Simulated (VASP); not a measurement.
Calculation: PBE GGA + U (Dudarev), VASP's PBE PAW potentials (set 64) (plane waves; VASP).

A VASP calculation is set up with these files.

**KPOINTS**
```
Automatic mesh
0
Gamma
7 7 7
0 0 0
```

INCAR:
```
ENCUT=400   ! plane-wave cut-off (eV)
NELM=100   ! most electronic steps
ALGO=Normal   ! blocked Davidson
LCHARG=.FALSE.
SIGMA=0.1   ! width (eV)
LDAU=.TRUE.
LWAVE=.FALSE.
SYSTEM=Cu3Au
LMAXMIX=6
LASPH=.TRUE.
LORBIT=10
LDAUU=4.0 0
ISIF=2   ! forces and stress, cell fixed
LDAUL=2 -1
LDAUPRINT=1
GGA=PE
ISMEAR=1   ! Methfessel-Paxton
EDIFF=1E-6
LDAUJ=0 0
PREC=Accurate
LDAUTYPE=2
LREAL=.FALSE.   ! projection in real space or not
```

**POSCAR**
```
Cu3Au
1
    3.7500000000     0.0000000000     0.0000000000
    0.0000000000     3.7500000000     0.0000000000
    0.0000000000     0.0000000000     3.7500000000
Cu Au
3 1
Direct
  0.0000000000   0.5000000000   0.5000000000
  0.5000000000   0.0000000000   0.5000000000
  0.5000000000   0.5000000000   0.0000000000
  0.0000000000   0.0000000000   0.0000000000
```

POTCAR, in this order: Cu Au (PBE.64 set). Program: vasp_std.

The resulting files:

**OSZICAR**
```
       N       E                     dE             d eps       ncg     rms          rms(c)
DAV:   1     0.332650648146E+03    0.33265E+03   -0.17888E+04  1088   0.232E+03
DAV:   2     0.196305295162E+02   -0.31302E+03   -0.30408E+03  1046   0.407E+02
DAV:   3    -0.113425463601E+02   -0.30973E+02   -0.29805E+02  1206   0.169E+02
DAV:   4    -0.121803117852E+02   -0.83777E+00   -0.83047E+00  1276   0.302E+01
DAV:   5    -0.121944318942E+02   -0.14120E-01   -0.14085E-01  1434   0.313E+00    0.113E+01
DAV:   6    -0.107869502620E+02    0.14075E+01   -0.97947E+00  1342   0.538E+01    0.515E+00
DAV:   7    -0.106612052067E+02    0.12575E+00   -0.14127E+00  1278   0.348E+01    0.439E+00
DAV:   8    -0.106201692526E+02    0.41036E-01   -0.13583E-01  1362   0.108E+01    0.249E+00
DAV:   9    -0.106104433809E+02    0.97259E-02   -0.23797E-02  1630   0.302E+00    0.365E-01
DAV:  10    -0.106095071604E+02    0.93622E-03   -0.80919E-03  1646   0.243E+00    0.133E-01
DAV:  11    -0.106095096829E+02   -0.25226E-05   -0.73035E-04  1564   0.558E-01    0.342E-02
DAV:  12    -0.106094990238E+02    0.10659E-04   -0.92038E-05  1558   0.130E-01    0.158E-02
DAV:  13    -0.106094970028E+02    0.20210E-05   -0.13704E-05  1194   0.671E-02    0.263E-03
DAV:  14    -0.106094968987E+02    0.10413E-06   -0.40122E-07   574   0.914E-03
   1 F= -.10609497E+02 E0= -.10608671E+02  d E =-.247797E-02
```

**OUTCAR**
```
------------------------ aborting loop because EDIFF is reached ----------------------------------------
  FORCE on cell =-STRESS in cart. coord.  units (eV):
  Direction    XX          YY          ZZ          XY          YZ          ZX
  --------------------------------------------------------------------------------------
  Total        0.5685096      0.5685096      0.5685096      0.0000000      0.0000000     -0.0000000
  in kB       17.2724743     17.2724743     17.2724743      0.0000000      0.0000000     -0.0000000
  external PRESSURE =      17.2724743 kB  Pullay stress =       0.0000000 kB
  volume of cell :       52.73
      direct lattice vectors                 reciprocal lattice vectors
     3.750000000  0.000000000  0.000000000     0.266666667  0.000000000  0.000000000
     0.000000000  3.750000000  0.000000000     0.000000000  0.266666667  0.000000000
     0.000000000  0.000000000  3.750000000     0.000000000  0.000000000  0.266666667
  FREE ENERGIE OF THE ION-ELECTRON SYSTEM (eV)
  ---------------------------------------------------
  free  energy   TOTEN  =       -10.6094968987 eV

  energy  without entropy=      -10.6070189246  energy(sigma->0) =      -10.60867091

 total charge

# of ion       s       p       d       tot
------------------------------------------
    1        0.395   0.319   9.338  10.052
    2        0.395   0.319   9.338  10.052
    3        0.395   0.319   9.338  10.052
    4        0.655   0.446   8.669   9.770
--------------------------------------------------
tot          1.841   1.403  36.682  39.925
```
(Selected blocks of OUTCAR.)

The compound is Cu3Au in the L1_2 structure. The cell was not relaxed at this level. The run is one of a series of settings (LDAU = .TRUE., LDAUJ = 0 0, LDAUL = 2 -1, LDAUTYPE = 2, LDAUU = 4.0 0 against the base run), some of them coarse on purpose.
